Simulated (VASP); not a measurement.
## O (relaxed from the bcc structure, space group Im-3m): computed properties

Computed with r2SCAN meta-GGA, VASP's PBE PAW potentials (set 64) (plane waves; VASP 6.6.1).

```json
{
 "space_group": "Im-3m (229)",
 "cell": "a = 2.463 Å, b = 2.463 Å, c = 2.463 Å, α = 90.00°, β = 90.00°, γ = 90.00°",
 "volume_per_atom": "7.47 Å³/atom",
 "band gap (over mesh and band path)": "none (metal, semimetal or under 0.01 eV)",
 "density": "3.56 g/cm³"
}
```

Space group Im-3m (No. 229); a = b = c = 2.463 Å, α = β = γ = 90.00°

| atom | site | symmetry | x | y | z |
|---|---|---|---|---|---|
| O | 2a | m-3m | 0.0000 | 0.0000 | 0.0000 |
(The calculation used a cell of 1 atom; values per cell refer to that cell.)

The structure was generated: O was put into the bcc type (Im-3m), a hypothetical atomic crystal; solid oxygen at ordinary pressure consists of O₂ molecules. No magnetic moments were set, so a magnetic state with another volume or a gap isn't ruled out. It was relaxed first, which changed the volume by -7 %. Symmetry was kept, so distortions that lower it aren't found.
